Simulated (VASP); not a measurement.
A convergence study with VASP on Na2S (antifluorite): one setting is varied, all else stays as given below, so the limit is that of these other settings. The cell's lengths are 1 % over those of the tabulated start and one atom is moved, so it is off equilibrium.

```
CELL_PARAMETERS angstrom
      0.00000     3.30270     3.30270
      3.30270     0.00000     3.30270
      3.30270     3.30270     0.00000
ATOMIC_POSITIONS crystal
  Na 0.25000 0.25000 0.25000
  Na 0.75000 0.75000 0.75000
  S  0.99083 0.00917 0.00917
```

These are PBE GGA, VASP's PBE PAW potentials (set 64) (plane waves; VASP) values and carry that method's errors. The tightest run used: 1000 eV cut-off, 7×7×7 Γ-centred mesh, Gaussian smearing of 0.050 eV, potentials Na_pv S.

Gaps are read on the run's mesh, which can miss a band edge.

| setting | E (eV/atom) | pressure (GPa) | largest force (eV/Å) | gap on the mesh (eV) | plane waves |
|---|---|---|---|---|---|
| ENCUT = 150 | -0.5077 | -155.16 | 0.121 | 2.237 | 310 |
| ENCUT = 200 | -3.1332 | -24.77 | 0.165 | 2.351 | 477 |
| ENCUT = 250 | -3.3158 | -3.47 | 0.154 | 2.381 | 658 |

**Question.** These are the cheaper rows. Estimate the results at ENCUT = 1000, and how far the last row shown lies from them.

**Answer.** 
| quantity | tightest run | last row shown is off by |
|---|---|---|
| E (eV/atom) | -3.3233 | 0.0076 |
| pressure (GPa) | -0.39 | -3.08 |
| largest force (eV/Å) | 0.154 | 0.000 |
| gap on the mesh (eV) | 2.389 | -0.008 |

Left out are rungs that failed or repeat a setting and relaxations that didn't move; long series are thinned to 24 rows.

The compound is Na2S in the antifluorite structure. The cell was not relaxed at this level, it is distorted from the ideal structure.
